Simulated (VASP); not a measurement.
# Cs3IO (P6_3/mmc) in VASP: single point with r2SCAN

Aim: the single point of Cs3IO with r2SCAN.

Everything below comes from runs of VASP 6.6.1. Logs are shortened: lines on timing, memory, paths and dates and some standing lists are left out, and cuts for length are marked.

## (1) The cell of the first run

It takes space group P6_3/mmc (No. 194, hexagonal). The conventional cell has a = 8.138 Å, b = 8.138 Å, c = 7.190 Å, α = 90.00°, β = 90.00°, γ = 120.00°. Cs (site symmetry mm2) has 2 O at 2.82 Å and 2 Cs at 3.77 Å within 3.8 Å. Within 5.3 Å of I (site symmetry -6m2) lie 12 Cs at 4.07 to 4.39 Å and 6 O at 5.03 Å. O (site symmetry -3m) has 6 Cs at 2.82 Å and 2 O at 3.59 Å within 3.7 Å.

## (2) Single point, r2SCAN

Input file POSCAR:

```
Cs3IO
1.0
    4.0690041810      7.0477219778      0.0000000000
   -4.0690041810      7.0477219778      0.0000000000
    0.0000000000      0.0000000000      7.1899791818
Cs I O
6 2 2
Direct
    0.1543743505      0.1543743505      0.2500000000
    0.8456256495      0.3087487009      0.7500000000
    0.6912512991      0.1543743505      0.2500000000
    0.8456256495      0.8456256495      0.7500000000
    0.1543743505      0.6912512991      0.2500000000
    0.3087487009      0.8456256495      0.7500000000
    0.6666666667      0.6666666667      0.2500000000
    0.3333333333      0.3333333333      0.7500000000
    0.0000000000      0.0000000000      0.0000000000
    0.0000000000      0.0000000000      0.5000000000
```

Input file INCAR.step1:

```
SYSTEM = Cs3IO
PREC = Accurate
ENCUT = 520
ISMEAR = 0
SIGMA = 0.117
LREAL = .False.
LASPH = .True.
NELM = 60
NBANDS = 51
GGA = PE
ALGO = Normal
EDIFF = 1E-4
LWAVE = .True.
LCHARG = .False.
```

Input file INCAR.step2:

```
SYSTEM = Cs3IO
PREC = Accurate
ENCUT = 520
EDIFF = 1E-6
ISMEAR = 0
SIGMA = 0.117
LREAL = .False.
LASPH = .True.
NELM = 60
ALGO = Normal
ISIF = 2
LWAVE = .False.
LCHARG = .False.
METAGGA = R2SCAN
LMIXTAU = .True.
NBANDS = 51
ISTART = 1
```

Input file KPOINTS:

```
Automatic mesh
0
Gamma
  4 4 4
  0 0 0
```

Potentials or basis: VASP PAW PBE potentials, release 64 (Cs_sv, I, O).

Run with:

```console
$ cat potpaw_PBE.64/Cs_sv/POTCAR potpaw_PBE.64/I/POTCAR potpaw_PBE.64/O/POTCAR > POTCAR
$ cp INCAR.step1 INCAR
$ mpirun -np 1 vasp_std > vasp.out
$ cp INCAR.step2 INCAR
$ mpirun -np 1 vasp_std > vasp.out
```

OUTCAR:

```text
SYSTEM = Cs3IO
   PREC = Accurate
   ENCUT = 520
   EDIFF = 1E-6
   ISMEAR = 0
   LREAL = .False.
   LASPH = .True.
   NELM = 60
   ISIF = 2
   METAGGA = R2SCAN
   ISTART = 1

 ion  position               nearest neighbor table
   1  0.154  0.154  0.250-
   2  0.846  0.309  0.750-
   3  0.691  0.154  0.250-
   4  0.846  0.846  0.750-
   5  0.154  0.691  0.250-
   6  0.309  0.846  0.750-
   7  0.667  0.667  0.250-
   8  0.333  0.333  0.750-
   9  0.000  0.000  0.000-
  10  0.000  0.000  0.500-

  LATTYP: Found a hexagonal cell.
 ALAT       =     8.1380083621
 C/A-ratio  =     0.8835059958

  Lattice vectors:

 A1 = (   4.0690041810,  -7.0477219778,   0.0000000000)
 A2 = (   4.0690041810,   7.0477219778,   0.0000000000)
 A3 = (   0.0000000000,   0.0000000000,   7.1899791818)

Analysis of symmetry for initial positions (statically):
=====================================================================
 Subroutine PRICEL returns:
 Original cell was already a primitive cell.

 Routine SETGRP: Setting up the symmetry group for a
 hexagonal supercell.

 Subroutine GETGRP returns: Found 24 space group operations
 (whereof 12 operations were pure point group operations)
 out of a pool of 24 trial point group operations.

The static configuration has the point symmetry D_3d.
 The point group associated with its full space group is D_6h.

Analysis of symmetry for dynamics (positions and initial velocities):
=====================================================================
 Subroutine PRICEL returns:
 Original cell was already a primitive cell.

 Routine SETGRP: Setting up the symmetry group for a
 hexagonal supercell.

 Subroutine GETGRP returns: Found 24 space group operations
 (whereof 12 operations were pure point group operations)
 out of a pool of 24 trial point group operations.

The dynamic configuration has the point symmetry D_3d.
 The point group associated with its full space group is D_6h.

 Subroutine INISYM returns: Found 24 space group operations
 (whereof 12 operations are pure point group operations),
 and found     1 'primitive' translations

----------------------------------------------------------------------------------------

                                     Primitive cell

  volume of cell :     412.3771

  direct lattice vectors                    reciprocal lattice vectors
     4.069004181  7.047721978  0.000000000     0.122880188  0.070944910  0.000000000
    -4.069004181  7.047721978  0.000000000    -0.122880188  0.070944910  0.000000000
     0.000000000  0.000000000  7.189979182     0.000000000  0.000000000  0.139082461

  length of vectors
     8.138008362  8.138008362  7.189979182     0.141889820  0.141889820  0.139082461

  position of ions in fractional coordinates (direct lattice)
     0.154374350  0.154374350  0.250000000
     0.845625650  0.308748701  0.750000000
     0.691251299  0.154374350  0.250000000
     0.845625650  0.845625650  0.750000000
     0.154374350  0.691251299  0.250000000
     0.308748701  0.845625650  0.750000000
     0.666666667  0.666666667  0.250000000
     0.333333333  0.333333333  0.750000000
     0.000000000  0.000000000  0.000000000
     0.000000000  0.000000000  0.500000000

  ion indices of the primitive-cell ions
   primitive index   ion index
                 1           1
                 2           2
                 3           3
                 4           4
                 5           5
                 6           6
                 7           7
                 8           8
                 9           9
                10          10

----------------------------------------------------------------------------------------

 KPOINTS: Automatic mesh

Automatic generation of k-mesh.
 Grid dimensions read from file:
 generate k-points for:    4    4    4

 Generating k-lattice:

  Cartesian coordinates                     Fractional coordinates (reciprocal lattice)
     0.030720047  0.017736227  0.000000000     0.250000000 -0.000000000  0.000000000
    -0.030720047  0.017736227  0.000000000    -0.000000000  0.250000000  0.000000000
     0.000000000  0.000000000  0.034770615     0.000000000  0.000000000  0.250000000

  Length of vectors
     0.035472455  0.035472455  0.034770615

  Shift w.r.t. Gamma in fractional coordinates (k-lattice)
     0.000000000  0.000000000  0.000000000

 Subroutine IBZKPT returns following result:
 ===========================================

 Found     12 irreducible k-points:

 Following reciprocal coordinates:
            Coordinates               Weight
  0.000000  0.000000  0.000000      1.000000
  0.250000 -0.000000  0.000000      6.000000
  0.500000 -0.000000  0.000000      3.000000
  0.500000  0.250000  0.000000      6.000000
  0.000000  0.000000  0.250000      2.000000
  0.250000 -0.000000  0.250000     12.000000
  0.500000 -0.000000  0.250000      6.000000
  0.500000  0.250000  0.250000     12.000000
  0.000000  0.000000  0.500000      1.000000
  0.250000 -0.000000  0.500000      6.000000
  0.500000 -0.000000  0.500000      3.000000
  0.500000  0.250000  0.500000      6.000000
   k-points           NKPTS =     12   k-points in BZ     NKDIM =     12   number of bands    NBANDS=     51
   number of dos      NEDOS =    301   number of ions     NIONS =     10
   total plane-waves  NPLWV = 221184
   dimension x,y,z NGX =    64 NGY =   64 NGZ =   54
   dimension x,y,z NGXF=   128 NGYF=  128 NGZF=  108
   ions per type =               6   2   2
   NGX,Y,Z   is equivalent  to a cutoff of  13.07, 13.07, 12.49 a.u.
   NGXF,Y,Z  is equivalent  to a cutoff of  26.15, 26.15, 24.97 a.u.
 SYSTEM =  Cs3IO
   PREC   = accura    normal or accurate (medium, high low for compatibility)
   ISTART =      1    job   : 0-new  1-cont  2-samecut
   ICHARG =      0    charge: 1-file 2-atom 10-const
   ISPIN  =      1    spin polarized calculation?
   LNONCOLLINEAR =      F non collinear calculations
   LSORBIT =      F    spin-orbit coupling
   LASPH  =      T    aspherical Exc in radial PAW
   ENCUT  =  520.0 eV  38.22 Ry    6.18 a.u.  15.13 15.13 13.37*2*pi/ulx,y,z
   NELM   =     60;   NELMIN=  2; NELMDL=  0     # of ELM steps
   EDIFF  = 0.1E-05   stopping-criterion for ELM
   LREAL  =      F    real-space projection
   EDIFFG = 0.1E-04   stopping-criterion for IOM
   NSW    =      0    number of steps for IOM
   IBRION =     -1    ionic relax: 0-MD 1-quasi-New 2-CG
   NFREE  =      0    steps in history (QN), initial steepest desc. (CG)
   ISIF   =      2    stress and relaxation
   ISYM   =      2    0-nonsym 1-usesym 2-fastsym
   POTIM  = 0.5000    time-step for ionic-motion
   TEBEG  =    0.0;   TEEND  =   0.0 temperature during run
   PSTRESS=    0.0 pullay stress
   NELECT =      80.0000    total number of electrons
   NUPDOWN=      -1.0000    fix difference up-down
   EMIN   =  10.00;   EMAX   =-10.00  energy-range for DOS
   EFERMI =   0.00;   METHOD = LEGACY
   ISMEAR =     0;   SIGMA  =   0.12  broadening in eV -4-tet -1-fermi 0-gaus
   EFERMI_NEDOS =   21; number of points for ismear=-14 and -15
   IALGO  =     38    algorithm
   IMIX   =      4    mixing-type and parameters
     AMIX     =   0.40;   BMIX     =  1.00
     AMIX_MAG =   1.60;   BMIX_MAG =  1.00
  volume/ion in A,a.u.               =      41.24       278.29
  Fermi-wavevector in a.u.,A,eV,Ry     =   0.947705  1.790903 12.220010  0.898145
  Thomas-Fermi vector in A             =   2.075824
   LORBIT       =      0    0 simple, 1 ext, 2 COOP (PROOUT), +10 PAW based schemes
   METAGGA = R2SCAN    functional components
   LHFCALC =     F    Hartree Fock is set to
   AEXX    =    0.0000 exact exchange contribution
   IVDW    =     0    specifies the selected vdW correction
   LEPSILON=     F    determine dielectric tensor
   LRPA    =     F    only Hartree local field effects (RPA)
 non-spin polarized calculation
 Gauss-broadening in eV      SIGMA  =   0.12
  energy-cutoff  :      520.00
  volume of cell :      412.38
 maximum number of plane-waves:     11126
 NGX is ok and might be reduce to    64
   NGX = 31   NGY = 31   NGZ = 27

 number of electron      79.9999998 magnetization

 Free energy of the ion-electron system (eV)
  ---------------------------------------------------
  ext. energy  EPLUGINS =         0.00000000
  ---------------------------------------------------
  free energy    TOTEN  =      -225.66578836 eV

  energy without entropy =     -225.66578836  energy(sigma->0) =     -225.66578836

 E-fermi :   2.2342     XC(G=0):  -8.0975

 val. band max:        1.7021075152   @ k =   0.0000   0.0000   0.0000
 cond. band min:       3.8105703885   @ k =   0.0000   0.0000   0.0000
 fundamental gap:      2.1084628733
 Fermi energy:         2.2341678779

 k-point     1 :       0.0000    0.0000    0.0000
  band No.  band energies     occupation
      1     -20.6149      2.00000
      2     -20.4545      2.00000
      3     -20.3852      2.00000
      4     -20.3852      2.00000
      5     -20.3252      2.00000
      6     -20.3252      2.00000
[... 43 lines left out ...]
     50       5.9356      0.00000
     51       7.0324      0.00000

 k-point     2 :       0.2500   -0.0000    0.0000
  band No.  band energies     occupation
      1     -20.6018      2.00000
      2     -20.4432      2.00000
      3     -20.3990      2.00000
      4     -20.3856      2.00000
      5     -20.3374      2.00000
      6     -20.3249      2.00000
[... 43 lines left out ...]
     50       6.2361      0.00000
     51       6.9080      0.00000

 k-point     3 :       0.5000   -0.0000    0.0000
  band No.  band energies     occupation
      1     -20.5866      2.00000
      2     -20.4325      2.00000
      3     -20.4103      2.00000
      4     -20.3861      2.00000
      5     -20.3539      2.00000
      6     -20.3247      2.00000
[... 43 lines left out ...]
     50       6.5677      0.00000
     51       6.7136      0.00000
[... 379 lines left out ...]
 k-point    11 :       0.5000   -0.0000    0.5000
  band No.  band energies     occupation
      1     -20.5085      2.00000
      2     -20.5085      2.00000
      3     -20.3847      2.00000
      4     -20.3847      2.00000
      5     -20.3555      2.00000
      6     -20.3555      2.00000
[... 43 lines left out ...]
     50       6.6538      0.00000
     51       6.7167      0.00000

 k-point    12 :       0.5000    0.2500    0.5000
  band No.  band energies     occupation
      1     -20.5085      2.00000
      2     -20.5085      2.00000
      3     -20.3846      2.00000
      4     -20.3846      2.00000
      5     -20.3555      2.00000
      6     -20.3555      2.00000
[... 43 lines left out ...]
     50       6.3927      0.00000
     51       6.6269      0.00000

------------------------ aborting loop because EDIFF is reached ----------------------------------------

  FORCE on cell =-STRESS in cart. coord.  units (eV):
  Direction    XX          YY          ZZ          XY          YZ          ZX
  --------------------------------------------------------------------------------------
  -------------------------------------------------------------------------------------
  Total        0.3597719      0.3597719      0.4211971      0.0000000      0.0000000      0.0000000
  in kB        1.3977943      1.3977943      1.6364452      0.0000000      0.0000000      0.0000000
  external PRESSURE =       1.4773446 kB  Pullay stress =       0.0000000 kB

 VOLUME and BASIS-vectors are now :
 -----------------------------------------------------------------------------
  energy-cutoff  :      520.00
  volume of cell :      412.38
      direct lattice vectors                 reciprocal lattice vectors
     4.069004181  7.047721978  0.000000000     0.122880188  0.070944910  0.000000000
    -4.069004181  7.047721978  0.000000000    -0.122880188  0.070944910  0.000000000
     0.000000000  0.000000000  7.189979182     0.000000000  0.000000000  0.139082461

 POSITION                                       TOTAL-FORCE (eV/Angst)
 -----------------------------------------------------------------------------------
      0.00000      2.17598      1.79749         0.000000      0.055999      0.000000
      2.18455      8.13571      5.39248        -0.048496      0.027999     -0.000000
      2.18455      5.95973      1.79749        -0.048496     -0.027999      0.000000
      0.00000     11.91947      5.39248         0.000000     -0.055999     -0.000000
     -2.18455      5.95973      1.79749         0.048496     -0.027999      0.000000
     -2.18455      8.13571      5.39248         0.048496      0.027999     -0.000000
      0.00000      9.39696      1.79749        -0.000000      0.000000      0.000000
      0.00000      4.69848      5.39248         0.000000      0.000000      0.000000
      0.00000      0.00000      0.00000         0.000000      0.000000      0.000000
      0.00000      0.00000      3.59499        -0.000000      0.000000      0.000000
 -----------------------------------------------------------------------------------
    total drift:                                0.000000     -0.000001      0.000000

  FREE ENERGIE OF THE ION-ELECTRON SYSTEM (eV)
  ---------------------------------------------------
  free  energy   TOTEN  =      -225.6657883608 eV

  energy  without entropy=     -225.6657883608  energy(sigma->0) =     -225.66578836
```

Run time: 25 min. Hardware: 1 thread of Intel Xeon 8481C, shared host; peak memory 0.67 GiB.

Results:

* Free energy: -225.6658 eV
* Pressure: 0.1 GPa
* Largest force: 0.056 eV/Å
* Band gap on the k mesh: 2.11 eV

Forces in eV/Å, atoms in the order of the input:
```
Cs   0.000  0.056  0.000
Cs  -0.048  0.028  0.000
Cs  -0.048 -0.028  0.000
Cs   0.000 -0.056  0.000
Cs   0.048 -0.028  0.000
Cs   0.048  0.028  0.000
I    0.000  0.000  0.000
I    0.000  0.000  0.000
O    0.000  0.000  0.000
O    0.000  0.000  0.000
```

Caveat: the PAW data sets were made with another functional, which shifts forces and pressure a little; spin-orbit coupling is left out, which moves the levels of the heavy elements. A k mesh can miss the band edges.
